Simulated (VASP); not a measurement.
A convergence study with VASP on Mg$_{2}$Si (antifluorite): a few settings are varied, all else stays as given below, so the limit is that of these other settings.

```
Mg2Si
1.0
    0.00000     3.17500     3.17500
    3.17500     0.00000     3.17500
    3.17500     3.17500     0.00000
Mg Si
2 1
Direct
  0.25000   0.25000   0.25000
  0.75000   0.75000   0.75000
  0.00000   0.00000   0.00000
```

The numbers are results of HSE06 screened hybrid, VASP's PBE PAW potentials (set 64) (plane waves; VASP), not measurements. The last row used: 520 eV cut-off, 4×4×4 Γ-centred mesh, Gaussian smearing of 0.050 eV, potentials Mg Si.

| setting | E (eV/atom) | pressure (GPa) | electronic steps |
|---|---|---|---|
| ENCUT = 300, PRECFOCK = Fast | ? | -0.58 | 17 |
| ENCUT = 520, PRECFOCK = Fast | ? | -0.57 | 17 |
| ENCUT = 300, PRECFOCK = Normal | -3.2554 | -0.58 | 17 |
| ENCUT = 400, PRECFOCK = Normal | -3.2556 | -0.57 | 18 |
| ENCUT = 520, PRECFOCK = Normal | -3.2556 | -0.58 | 17 |
| ENCUT = 300, PRECFOCK = Accurate | -3.2554 | -0.58 | 17 |
| ENCUT = 400, PRECFOCK = Accurate | -3.2556 | -0.57 | 18 |
| ENCUT = 520, PRECFOCK = Accurate | -3.2556 | -0.58 | 17 |

Fill in the missing entries.

- ENCUT = 300, PRECFOCK = Fast, E (eV/atom): -3.2555
- ENCUT = 520, PRECFOCK = Fast, E (eV/atom): -3.2557

Left out are rungs that failed or repeat a setting and relaxations that didn't move; long series are thinned to 24 rows.

The compound is Mg2Si in the antifluorite structure. The cell was not relaxed at this level.
